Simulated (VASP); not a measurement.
**Ni3Pt with r2SCAN + rVV10: from relaxation to properties**

Aim: relax Ni3Pt, then compute properties on the relaxed cell. The steps: magnetic order: ferromagnetic, magnetic order: antiferromagnetic within the cell, magnetic order: antiferromagnetic, q = (0, 0, 1/2), magnetic order: antiferromagnetic, q = (1/2, 1/2, 1/2), magnetic order: antiferromagnetic, q = (1/2, 1/2, 0), the orders side by side, relaxing cell and atoms (r2SCAN + rVV10), single point with fields (r2SCAN + rVV10), bands along the symmetry lines (r2SCAN + rVV10), total and projected DOS (r2SCAN + rVV10), band structure (r2SCAN + rVV10 + SOC), volume scan with r2SCAN + rVV10, fit for r2SCAN + rVV10 and independent-particle dielectric function (r2SCAN + rVV10). The start is a computed cell from the Materials Project.

Method: r2SCAN with rVV10, spin-polarised from a ferromagnetic start; plane waves and PAW (Ni, Pt), in the first sound run; inputs show where later runs differ, in VASP 6.6.1.

## 1. The structure

The structure is cubic, space group Pm-3m (No. 221). Conventional cell: a = 3.625 Å, b = 3.625 Å, c = 3.625 Å, α = 90.00°, β = 90.00°, γ = 90.00°. Nearest to Ni lie 8 Ni at 2.56 Å and 4 Pt at 2.56 Å. Nearest to Pt lie 12 Ni at 2.56 Å. Farther neighbours are not listed.

## 2. Magnetic order: ferromagnetic

The properties of a magnet depend on its order, so a few collinear patterns are compared first on the cell as listed, beginning with all moments parallel. r2SCAN adds the kinetic-energy density, costs more than a GGA and is run with LASPH. LUSE_VDW switches on a nonlocal correlation term for dispersion.

INCAR

```
SYSTEM = Ni3Pt
PREC = Accurate
ENCUT = 400
EDIFF = 1E-06
NELM = 100
ISMEAR = 1
SIGMA = 0.2
LREAL = .FALSE.
ALGO = Normal
METAGGA = R2SCAN
LUSE_VDW = .TRUE.
IVDW_NL = 2
BPARAM = 11.95
CPARAM = 0.0093
LASPH = .TRUE.
NBANDS = 30
ISPIN = 2
MAGMOM = 1 1 1 0
LMAXMIX = 4
LORBIT = 11
LWAVE = .FALSE.
LCHARG = .FALSE.
KPAR = 8
ISIF = 2
```

POSCAR

```
Ni3Pt
1.0
    3.6245667900      0.0000000000      0.0000000000
    0.0000000000      3.6245667900      0.0000000000
    0.0000000000      0.0000000000      3.6245667900
Ni Pt
3 1
Direct
    0.5000000000      0.0000000000      0.5000000000
    0.0000000000      0.5000000000      0.5000000000
    0.5000000000      0.5000000000      0.0000000000
    0.0000000000      0.0000000000      0.0000000000
```

KPOINTS

```
Automatic mesh
0
Gamma
6 6 6
0 0 0
```

PAW data sets: Ni and Pt (PBE family, release 64).

Run with:

```
> mpirun -np 8 vasp_std
```

Output:

```text
[banner, memory and clock lines left out]
running    8 mpi-ranks, on    1 nodes
 distrk:  each k-point on    1 cores,    8 groups
 distr:  one band on    1 cores,    1 groups

 POSCAR found type information on POSCAR NiPt
 POSCAR found :  2 types and       4 ions
|                                                                             |
|           W    W    AA    RRRRR   N    N  II  N    N   GGGG   !!!           |
|           W    W   A  A   R    R  NN   N  II  NN   N  G    G  !!!           |
|           W    W  A    A  R    R  N N  N  II  N N  N  G       !!!           |
|           W WW W  AAAAAA  RRRRR   N  N N  II  N  N N  G  GGG   !            |
|           WW  WW  A    A  R   R   N   NN  II  N   NN  G    G                |
|           W    W  A    A  R    R  N    N  II  N    N   GGGG   !!!           |
|                                                                             |
|     For optimal performance we recommend to set                             |
|       NCORE = 2 up to number-of-cores-per-socket                            |
|     NCORE specifies how many cores store one orbital (NPAR=cpu/NCORE).      |
|     This setting can greatly improve the performance of VASP for DFT.       |
|     The default, NCORE=1 might be grossly inefficient on modern             |
|     multi-core architectures or massively parallel machines. Do your        |
|     Unfortunately you need to use the default for GW and RPA                |
|     calculations (for HF NCORE is supported but not extensively tested      |
|     yet).                                                                   |
|                                                                             |

|                                                                             |
|               ----> ADVICE to this user running VASP <----                  |
|                                                                             |
|     You have switched on vdW-DFT.                                           |
|     This routine was written and supplied by Jiri Klimes. We recommend      |
|     that you carefully read and cite the following publications:            |
|       J. Klimes, D.R. Bowler, A. Michelides                                 |
|          J. Phys.: Cond Matt. 22 022201 (2010)                              |
|       J. Klimes, D.R. Bowler, A. Michelides                                 |
|          Phys. Rev. B. 83, 195131 (2011)                                    |
|     and references therein.                                                 |
|                                                                             |

|                                                                             |
|               ----> ADVICE to this user running VASP <----                  |
|                                                                             |
|     You enforced a specific xc type in the INCAR file but a different       |
|     [... a line on the potential file left out ...]
|     I HOPE YOU KNOW WHAT YOU ARE DOING!                                     |
|                                                                             |

 LDA part: xc-table for (None), standard interpolation
 POSCAR, INCAR and KPOINTS ok, starting setup
 FFT: planning ... GRIDC
 FFT: planning ... GRID_SOFT
 FFT: planning ... GRID
 WAVECAR not read
 entering main loop
       N       E                     dE             d eps       ncg     rms          rms(c)
Total rVV10 correction in eV:      0.9634267    45.9826634
Total rVV10 correction in eV:      0.9634267    45.9826634
Total rVV10 correction in eV:      0.9634267    45.9826634
Total rVV10 correction in eV:      0.9634267    45.9826634
Total rVV10 correction in eV:      0.9634267    45.9826634
Total rVV10 correction in eV:      0.9634267    45.9826634
Total rVV10 correction in eV:      0.9634267    45.9826634
Total rVV10 correction in eV:      0.9634267    45.9826634
DAV:   1     0.183906027953E+03    0.18391E+03   -0.15538E+04  2480   0.150E+03
DAV:   2    -0.800752424261E+02   -0.26398E+03   -0.24839E+03  2442   0.321E+02
DAV:   3    -0.968018308132E+02   -0.16727E+02   -0.16044E+02  2640   0.100E+02
DAV:   4    -0.970757648574E+02   -0.27393E+00   -0.27364E+00  2738   0.125E+01
DAV:   5    -0.970864367120E+02   -0.10672E-01   -0.10671E-01  3064   0.214E+00    0.234E+01
Total rVV10 correction in eV:      0.8791124    45.9826631
Total rVV10 correction in eV:      0.8791124    45.9826631
Total rVV10 correction in eV:      0.8791124    45.9826631
Total rVV10 correction in eV:      0.8791124    45.9826631
Total rVV10 correction in eV:      0.8791124    45.9826631
Total rVV10 correction in eV:      0.8791124    45.9826631
Total rVV10 correction in eV:      0.8791124    45.9826631
Total rVV10 correction in eV:      0.8791124    45.9826631
DAV:   6    -0.909296418398E+02    0.61568E+01   -0.36662E+01  2648   0.110E+02    0.256E+01
Total rVV10 correction in eV:      0.8965867    45.9826633
Total rVV10 correction in eV:      0.8965867    45.9826633
Total rVV10 correction in eV:      0.8965867    45.9826633
Total rVV10 correction in eV:      0.8965867    45.9826633
Total rVV10 correction in eV:      0.8965867    45.9826633
Total rVV10 correction in eV:      0.8965867    45.9826633
Total rVV10 correction in eV:      0.8965867    45.9826633
Total rVV10 correction in eV:      0.8965867    45.9826633
DAV:   7    -0.869841019827E+02    0.39455E+01   -0.24700E+01  3002   0.766E+01    0.846E+00
Total rVV10 correction in eV:      0.8962407    45.9826631
Total rVV10 correction in eV:      0.8962407    45.9826631
Total rVV10 correction in eV:      0.8962407    45.9826631
Total rVV10 correction in eV:      0.8962407    45.9826631
Total rVV10 correction in eV:      0.8962407    45.9826631
Total rVV10 correction in eV:      0.8962407    45.9826631
Total rVV10 correction in eV:      0.8962407    45.9826631
Total rVV10 correction in eV:      0.8962407    45.9826631
DAV:   8    -0.868697621955E+02    0.11434E+00   -0.71290E-01  3086   0.972E+00    0.421E+00
Total rVV10 correction in eV:      0.8926670    45.9826631
Total rVV10 correction in eV:      0.8926670    45.9826631
Total rVV10 correction in eV:      0.8926670    45.9826631
Total rVV10 correction in eV:      0.8926670    45.9826631
Total rVV10 correction in eV:      0.8926670    45.9826631
Total rVV10 correction in eV:      0.8926670    45.9826631
Total rVV10 correction in eV:      0.8926670    45.9826631
Total rVV10 correction in eV:      0.8926670    45.9826631
DAV:   9    -0.868294124005E+02    0.40350E-01   -0.24693E-01  3476   0.706E+00    0.144E+00
Total rVV10 correction in eV:      0.8903770    45.9826631
Total rVV10 correction in eV:      0.8903770    45.9826631
Total rVV10 correction in eV:      0.8903770    45.9826631
Total rVV10 correction in eV:      0.8903770    45.9826631
Total rVV10 correction in eV:      0.8903770    45.9826631
Total rVV10 correction in eV:      0.8903770    45.9826631
Total rVV10 correction in eV:      0.8903770    45.9826631
Total rVV10 correction in eV:      0.8903770    45.9826631
DAV:  10    -0.868292458229E+02    0.16658E-03   -0.43639E-02  2574   0.202E+00    0.597E-01
Total rVV10 correction in eV:      0.8880855    45.9826630
Total rVV10 correction in eV:      0.8880855    45.9826630
Total rVV10 correction in eV:      0.8880855    45.9826630
Total rVV10 correction in eV:      0.8880855    45.9826630
Total rVV10 correction in eV:      0.8880855    45.9826630
Total rVV10 correction in eV:      0.8880855    45.9826630
Total rVV10 correction in eV:      0.8880855    45.9826630
Total rVV10 correction in eV:      0.8880855    45.9826630
DAV:  11    -0.868286649139E+02    0.58091E-03   -0.11389E-02  2736   0.947E-01    0.247E-01
Total rVV10 correction in eV:      0.8873819    45.9826630
Total rVV10 correction in eV:      0.8873819    45.9826630
Total rVV10 correction in eV:      0.8873819    45.9826630
Total rVV10 correction in eV:      0.8873819    45.9826630
Total rVV10 correction in eV:      0.8873819    45.9826630
Total rVV10 correction in eV:      0.8873819    45.9826630
Total rVV10 correction in eV:      0.8873819    45.9826630
Total rVV10 correction in eV:      0.8873819    45.9826630
DAV:  12    -0.868290367550E+02   -0.37184E-03   -0.11928E-03  2922   0.572E-01    0.127E-01
Total rVV10 correction in eV:      0.8874735    45.9826630
Total rVV10 correction in eV:      0.8874735    45.9826630
Total rVV10 correction in eV:      0.8874735    45.9826630
Total rVV10 correction in eV:      0.8874735    45.9826630
Total rVV10 correction in eV:      0.8874735    45.9826630
Total rVV10 correction in eV:      0.8874735    45.9826630
Total rVV10 correction in eV:      0.8874735    45.9826630
Total rVV10 correction in eV:      0.8874735    45.9826630
DAV:  13    -0.868290094490E+02    0.27306E-04   -0.16817E-04  2662   0.123E-01    0.768E-02
Total rVV10 correction in eV:      0.8876220    45.9826630
Total rVV10 correction in eV:      0.8876220    45.9826630
Total rVV10 correction in eV:      0.8876220    45.9826630
Total rVV10 correction in eV:      0.8876220    45.9826630
Total rVV10 correction in eV:      0.8876220    45.9826630
Total rVV10 correction in eV:      0.8876220    45.9826630
Total rVV10 correction in eV:      0.8876220    45.9826630
Total rVV10 correction in eV:      0.8876220    45.9826630
DAV:  14    -0.868290153535E+02   -0.59045E-05   -0.55550E-05  2836   0.733E-02    0.306E-02
Total rVV10 correction in eV:      0.8877101    45.9826630
Total rVV10 correction in eV:      0.8877101    45.9826630
Total rVV10 correction in eV:      0.8877101    45.9826630
Total rVV10 correction in eV:      0.8877101    45.9826630
Total rVV10 correction in eV:      0.8877101    45.9826630
Total rVV10 correction in eV:      0.8877101    45.9826630
Total rVV10 correction in eV:      0.8877101    45.9826630
Total rVV10 correction in eV:      0.8877101    45.9826630
DAV:  15    -0.868290224115E+02   -0.70580E-05   -0.22486E-05  3064   0.482E-02    0.888E-03
Total rVV10 correction in eV:      0.8877224    45.9826630
Total rVV10 correction in eV:      0.8877224    45.9826630
Total rVV10 correction in eV:      0.8877224    45.9826630
Total rVV10 correction in eV:      0.8877224    45.9826630
Total rVV10 correction in eV:      0.8877224    45.9826630
Total rVV10 correction in eV:      0.8877224    45.9826630
Total rVV10 correction in eV:      0.8877224    45.9826630
Total rVV10 correction in eV:      0.8877224    45.9826630
DAV:  16    -0.868290275026E+02   -0.50911E-05   -0.42294E-06  2480   0.195E-02    0.466E-03
Total rVV10 correction in eV:      0.8877297    45.9826630
Total rVV10 correction in eV:      0.8877297    45.9826630
Total rVV10 correction in eV:      0.8877297    45.9826630
Total rVV10 correction in eV:      0.8877297    45.9826630
Total rVV10 correction in eV:      0.8877297    45.9826630
Total rVV10 correction in eV:      0.8877297    45.9826630
Total rVV10 correction in eV:      0.8877297    45.9826630
Total rVV10 correction in eV:      0.8877297    45.9826630
DAV:  17    -0.868290277709E+02   -0.26835E-06   -0.61900E-07  1474   0.102E-02
Total rVV10 correction in eV:      0.8877206    45.9826630
Total rVV10 correction in eV:      0.8877206    45.9826630
Total rVV10 correction in eV:      0.8877206    45.9826630
Total rVV10 correction in eV:      0.8877206    45.9826630
Total rVV10 correction in eV:      0.8877206    45.9826630
Total rVV10 correction in eV:      0.8877206    45.9826630
Total rVV10 correction in eV:      0.8877206    45.9826630
Total rVV10 correction in eV:      0.8877206    45.9826630
Total rVV10 correction in eV:      0.8877279    45.9826630
Total rVV10 correction in eV:      0.8877279    45.9826630
Total rVV10 correction in eV:      0.8877279    45.9826630
Total rVV10 correction in eV:      0.8877279    45.9826630
Total rVV10 correction in eV:      0.8877279    45.9826630
Total rVV10 correction in eV:      0.8877279    45.9826630
Total rVV10 correction in eV:      0.8877279    45.9826630
Total rVV10 correction in eV:      0.8877279    45.9826630
   1 F= -.86829028E+02 E0= -.86830897E+02  d E =0.560791E-02  mag=     2.8930
```

Elapsed: 83 s, on 8 MPI ranks of AMD EPYC 7R43, shared host; peak memory 1.7 GiB; 11 min of CPU time.

Lines that name or quote the potential files are left out of all logs, and their timing lines are given in words.

(Continued in part 2 of 15.)

[Lines on the potential files, build, host, timing and source positions are cut from VASP's logs without a mark.]

[Logs are printed without paths, hosts, clocks, repeated set-up lines and the standing remarks that a program may print on its own settings, such as how far it seeks lower states.]

[Hosts, paths, dates, database ids (printed as entryN), source tags and the programs' standing remarks are cut or masked in the printed files.]

[A measured line is paired with the nearest computed mode of its activity, which favours agreement.]

[In band tables of VASP the shares of atoms and orbitals are scaled to a sum of 1 inside the atoms' spheres.]
